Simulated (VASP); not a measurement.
# MgCdS2 (Pmmm) in VASP: a series of runs, part 2 of 2

VASP 6.6.1. Earlier steps stand in the parts before.

**3. Single point, r2SCAN (uniaxial x strain -4.2%)**

The input, POSCAR:

```
MgCdS2
1.0
    3.6252625722      0.0000000000      0.0000000000
    0.0000000000      3.7830142671      0.0000000000
    0.0000000000      0.0000000000      5.3524469486
Mg S Cd
1 2 1
Direct
    0.0000000000      0.0000000000      0.0000000000
    0.0000000000      0.0000000000      0.5000000000
    0.5000000000      0.5000000000      0.0000000000
    0.5000000000      0.5000000000      0.5000000000
```

The input, INCAR.step1:

```
  PREC = Accurate
  ENCUT = 750
  ISMEAR = -1
  SIGMA = 0.02
  LREAL = F
  LASPH = T
  NELM = 120
  NBANDS = 29
  GGA = PE
  ALGO = Normal
  EDIFF = 1E-5
  LWAVE = T
  LCHARG = F
  GGA_COMPAT = F
```

The input, INCAR.step2:

```
  PREC = Accurate
  ENCUT = 750
  EDIFF = 1E-6
  ISMEAR = -1
  SIGMA = 0.02
  LREAL = F
  LASPH = T
  NELM = 120
  ALGO = Normal
  ISIF = 2
  LWAVE = F
  LCHARG = F
  METAGGA = R2SCAN
  LMIXTAU = T
  NBANDS = 29
  ISTART = 1
  GGA_COMPAT = F
```

The input, KPOINTS:

```
regular mesh
0
Gamma
  8 8 6
```

Potentials or basis: VASP PAW PBE potentials, release 64 (Mg_sv, S, Cd_sv_GW).

Launch:

```console
> cat potpaw_PBE.64/Mg_sv/POTCAR potpaw_PBE.64/S/POTCAR potpaw_PBE.64/Cd_sv_GW/POTCAR > POTCAR
> cp INCAR.step1 INCAR
> mpirun -np 1 vasp_std > vasp.out
> cp INCAR.step2 INCAR
> mpirun -np 1 vasp_std > vasp.out
```

OUTCAR:

```text
PREC = Accurate
   ENCUT = 750
   EDIFF = 1E-6
   ISMEAR = -1
   LREAL = F
   LASPH = T
   NELM = 120
   ISIF = 2
   METAGGA = R2SCAN
   ISTART = 1

 ion  position               nearest neighbor table
   1  0.000  0.000  0.000-
   2  0.000  0.000  0.500-   4 2.62   4 2.62   4 2.62   4 2.62
   3  0.500  0.500  0.000-   4 2.68   4 2.68
   4  0.500  0.500  0.500-   2 2.62   2 2.62   2 2.62   2 2.62   3 2.68   3 2.68

  LATTYP: Found a simple orthorhombic cell.
 ALAT       =     3.6252625722
 B/A-ratio  =     1.0435145570
 C/A-ratio  =     1.4764301460

  Lattice vectors:

 A1 = (   3.6252625722,   0.0000000000,   0.0000000000)
 A2 = (   0.0000000000,   3.7830142671,   0.0000000000)
 A3 = (   0.0000000000,   0.0000000000,   5.3524469486)

Analysis of symmetry for initial positions (statically):
=====================================================================
 Subroutine PRICEL returns:
 Original cell was already a primitive cell.

 Routine SETGRP: Setting up the symmetry group for a
 simple orthorhombic supercell.

 Subroutine GETGRP returns: Found  8 space group operations
 (whereof  8 operations were pure point group operations)
 out of a pool of  8 trial point group operations.

The static configuration has the point symmetry D_2h.

Analysis of symmetry for dynamics (positions and initial velocities):
=====================================================================
 Subroutine PRICEL returns:
 Original cell was already a primitive cell.

 Routine SETGRP: Setting up the symmetry group for a
 simple orthorhombic supercell.

 Subroutine GETGRP returns: Found  8 space group operations
 (whereof  8 operations were pure point group operations)
 out of a pool of  8 trial point group operations.

The dynamic configuration has the point symmetry D_2h.

 Subroutine INISYM returns: Found  8 space group operations
 (whereof  8 operations are pure point group operations),
 and found     1 'primitive' translations

----------------------------------------------------------------------------------------

                                     Primitive cell

  volume of cell :      73.4057

  direct lattice vectors                    reciprocal lattice vectors
     3.625262572  0.000000000  0.000000000     0.275842089  0.000000000  0.000000000
     0.000000000  3.783014267  0.000000000     0.000000000  0.264339474  0.000000000
     0.000000000  0.000000000  5.352446949     0.000000000  0.000000000  0.186830437

  length of vectors
     3.625262572  3.783014267  5.352446949     0.275842089  0.264339474  0.186830437

  position of ions in fractional coordinates (direct lattice)
     0.000000000  0.000000000  0.000000000
     0.000000000  0.000000000  0.500000000
     0.500000000  0.500000000  0.000000000
     0.500000000  0.500000000  0.500000000

  ion indices of the primitive-cell ions
   primitive index   ion index
                 1           1
                 2           2
                 3           3
                 4           4

----------------------------------------------------------------------------------------

 KPOINTS: regular mesh

Automatic generation of k-mesh.
 Grid dimensions read from file:
 generate k-points for:    8    8    6

 Generating k-lattice:

  Cartesian coordinates                     Fractional coordinates (reciprocal lattice)
     0.034480261  0.000000000  0.000000000     0.125000000  0.000000000  0.000000000
     0.000000000  0.033042434  0.000000000     0.000000000  0.125000000  0.000000000
     0.000000000  0.000000000  0.031138406     0.000000000  0.000000000  0.166666667

  Length of vectors
     0.034480261  0.033042434  0.031138406

  Shift w.r.t. Gamma in fractional coordinates (k-lattice)
     0.000000000  0.000000000  0.000000000

 Subroutine IBZKPT returns following result:
 ===========================================

 Found    100 irreducible k-points:

 Following reciprocal coordinates:
            Coordinates               Weight
  0.000000  0.000000  0.000000      1.000000
  0.125000  0.000000  0.000000      2.000000
  0.250000  0.000000  0.000000      2.000000
  0.375000  0.000000  0.000000      2.000000
  0.500000  0.000000  0.000000      1.000000
  0.000000  0.125000  0.000000      2.000000
[... 16 lines left out ...]
  0.250000  0.500000  0.000000      2.000000
  0.375000  0.500000  0.000000      2.000000
 [... further k-points ...]
   k-points           NKPTS =    100   k-points in BZ     NKDIM =    100   number of bands    NBANDS=     29
   number of dos      NEDOS =    301   number of ions     NIONS =      4
   total plane-waves  NPLWV =  55296
   dimension x,y,z NGX =    32 NGY =   36 NGZ =   48
   dimension x,y,z NGXF=    64 NGYF=   72 NGZF=   96
   ions per type =               1   2   1
   NGX,Y,Z   is equivalent  to a cutoff of  14.67, 15.82, 14.91 a.u.
   NGXF,Y,Z  is equivalent  to a cutoff of  29.35, 31.64, 29.82 a.u.
 SYSTEM =  unknown system
   PREC   = accura    normal or accurate (medium, high low for compatibility)
   ISTART =      1    job   : 0-new  1-cont  2-samecut
   ICHARG =      0    charge: 1-file 2-atom 10-const
   ISPIN  =      1    spin polarized calculation?
   LNONCOLLINEAR =      F non collinear calculations
   LSORBIT =      F    spin-orbit coupling
   LASPH  =      T    aspherical Exc in radial PAW
   ENCUT  =  750.0 eV  55.12 Ry    7.42 a.u.   8.10  8.45 11.95*2*pi/ulx,y,z
   NELM   =    120;   NELMIN=  2; NELMDL=  0     # of ELM steps
   EDIFF  = 0.1E-05   stopping-criterion for ELM
   LREAL  =      F    real-space projection
   EDIFFG = 0.1E-04   stopping-criterion for IOM
   NSW    =      0    number of steps for IOM
   IBRION =     -1    ionic relax: 0-MD 1-quasi-New 2-CG
   NFREE  =      0    steps in history (QN), initial steepest desc. (CG)
   ISIF   =      2    stress and relaxation
   ISYM   =      2    0-nonsym 1-usesym 2-fastsym
   POTIM  = 0.5000    time-step for ionic-motion
   TEBEG  =    0.0;   TEEND  =   0.0 temperature during run
   PSTRESS=    0.0 pullay stress
   NELECT =      42.0000    total number of electrons
   NUPDOWN=      -1.0000    fix difference up-down
   EMIN   =  10.00;   EMAX   =-10.00  energy-range for DOS
   EFERMI =   0.00;   METHOD = LEGACY
   ISMEAR =    -1;   SIGMA  =   0.02  broadening in eV -4-tet -1-fermi 0-gaus
   EFERMI_NEDOS =   21; number of points for ismear=-14 and -15
   IALGO  =     38    algorithm
   IMIX   =      4    mixing-type and parameters
     AMIX     =   0.40;   BMIX     =  1.00
     AMIX_MAG =   1.60;   BMIX_MAG =  1.00
  volume/ion in A,a.u.               =      18.35       123.84
  Fermi-wavevector in a.u.,A,eV,Ry     =   1.359089  2.568306 25.131643  1.847124
  Thomas-Fermi vector in A             =   2.485867
   LORBIT       =      0    0 simple, 1 ext, 2 COOP (PROOUT), +10 PAW based schemes
   METAGGA = R2SCAN    functional components
   LHFCALC =     F    Hartree Fock is set to
   AEXX    =    0.0000 exact exchange contribution
   IVDW    =     0    specifies the selected vdW correction
   LEPSILON=     F    determine dielectric tensor
   LRPA    =     F    only Hartree local field effects (RPA)
 non-spin polarized calculation
  energy-cutoff  :      750.00
  volume of cell :       73.41
 maximum number of plane-waves:      3448
   NGX = 17   NGY = 17   NGZ = 23

 number of electron      41.9999987 magnetization

 Free energy of the ion-electron system (eV)
  ---------------------------------------------------
  ext. energy  EPLUGINS =         0.00000000
  ---------------------------------------------------
  free energy    TOTEN  =       -44.97346528 eV

  energy without entropy =      -44.97346527  energy(sigma->0) =      -44.97346528

 E-fermi :   5.2339     XC(G=0): -10.9241

 val. band max:        4.9207590375   @ k =   0.0000   0.5000   0.5000
 cond. band min:       5.5236889569   @ k =   0.5000   0.5000   0.0000
 fundamental gap:      0.6029299195
 Fermi energy:         5.2338526106

 k-point     1 :       0.0000    0.0000    0.0000
  band No.  band energies     occupation
      1     -99.7777      2.00000
      2     -73.6098      2.00000
      3     -59.9528      2.00000
      4     -59.9497      2.00000
      5     -59.9401      2.00000
      6     -38.7296      2.00000
[... 757 lines left out ...]
     28      16.5754      0.00000
     29      16.8154      0.00000

 [... further k-points ...]

------------------------ aborting loop because EDIFF is reached ----------------------------------------

  FORCE on cell =-STRESS in cart. coord.  units (eV):
  Direction    XX          YY          ZZ          XY          YZ          ZX
  --------------------------------------------------------------------------------------
  -------------------------------------------------------------------------------------
  Total        2.9896340      1.0500315      0.8766490      0.0000000      0.0000000      0.0000000
  in kB       65.2527463     22.9183374     19.1340335      0.0000000      0.0000000      0.0000000
  external PRESSURE =      35.7683724 kB  Pullay stress =       0.0000000 kB

 VOLUME and BASIS-vectors are now :
 -----------------------------------------------------------------------------
  energy-cutoff  :      750.00
  volume of cell :       73.41
      direct lattice vectors                 reciprocal lattice vectors
     3.625262572  0.000000000  0.000000000     0.275842089  0.000000000  0.000000000
     0.000000000  3.783014267  0.000000000     0.000000000  0.264339474  0.000000000
     0.000000000  0.000000000  5.352446949     0.000000000  0.000000000  0.186830437

 POSITION                                       TOTAL-FORCE (eV/Angst)
 -----------------------------------------------------------------------------------
      0.00000      0.00000      0.00000         0.000000      0.000000      0.000000
      0.00000      0.00000      2.67622         0.000000      0.000000      0.000000
      1.81263      1.89151      0.00000         0.000000      0.000000      0.000000
      1.81263      1.89151      2.67622         0.000000      0.000000      0.000000
 -----------------------------------------------------------------------------------
    total drift:                                0.000000      0.000000     -0.000000

  FREE ENERGIE OF THE ION-ELECTRON SYSTEM (eV)
  ---------------------------------------------------
  free  energy   TOTEN  =       -44.9734652760 eV

  energy  without entropy=      -44.9734652743  energy(sigma->0) =      -44.97346528
```

It took 8.6 min on 1 thread of AMD EPYC 9R45 (Zen 5), shared host; peak memory 0.52 GiB.

What came out:

```
Free energy            : -44.9735 eV
Pressure               : 3.6 GPa
Band gap on the k mesh : 0.60 eV (least direct gap 2.04 eV)
```

Caveat: the cell differs from its parent crystal (uniaxial x strain -4.2%); the cell stands under pressure; semilocal functionals underestimate gaps, and a narrow one can read as zero; the PAW data sets were made with another functional, which shifts forces and pressure a little. A k mesh can miss the band edges.
